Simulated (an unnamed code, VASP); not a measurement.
# Two plane-wave programs on Hf2CO2

```xyz
5
Lattice="3.2057 0.0000 0.0000 -1.6029 2.7762 0.0000 0.0000 0.0000 25.9800" Properties=species:S:1:pos:R:3 pbc="T T T"
O     1.6029    0.9254   13.8843
O     0.0000    1.8508   18.5078
Hf    0.0000    1.8508   14.8250
Hf    1.6029    0.9254   17.5619
C     0.0000    0.0000   16.1930
```

Alike in both runs: task single point; functional PBEsol; dispersion D3(BJ); k mesh 12 × 12 × 1; occupations gaussian, width 0.04 eV; no spin polarisation.

```csv
,VASP,unnamed code
version,VASP 6.6.1,unnamed code
potentials or method,"VASP PAW PBE potentials, release 64 (O, Hf_pv, C)","scalar-relativistic, plane waves, PAW"
plane-wave cutoff (eV),520,420
valence electrons in the cell,36,68
```

The unnamed code gave:

* gap on the k mesh at the Fermi level (eV): 0.83
* least direct gap on the mesh (eV): 1.97
* rms of the force components (eV/Å): 0.024

**Question.** Which values does VASP return?

**Answer.** gap on the k mesh at the Fermi level (eV): 0.88; least direct gap on the mesh (eV): 1.99; rms of the force components (eV/Å): 0.064.

The functional is the same, so the differences come from potentials, cutoffs and numerics. The two sets of potentials don't hold the same shells in valence. The unnamed code warned: «xc_potential_rough_in_thin_density».

Caveats: the PAW data sets were made with another functional, which shifts forces and pressure a little (VASP); spin-orbit coupling is left out, which moves the levels of the heavy elements.

Time and hardware:

|  | VASP | unnamed code |
| --- | --- | --- |
| wall time | not given | 5.6 s |
| run on | 1 core | 2 threads |
| processor | Intel Xeon Platinum 8488C (Sapphire Rapids) | Intel Xeon 6975P-C (Granite Rapids) |
| launch command | `mpirun -np 1 vasp_std > vasp.out` | `dft run input.yaml --threads 2 --pin off --max-ram 5120MiB --backend cpu --events-out ev --progress --plain --runs-dir out` |

Each time is that of a single run on a shared host, so it is rough. A run may also have computed things that aren't shown. The unnamed code was a development build.
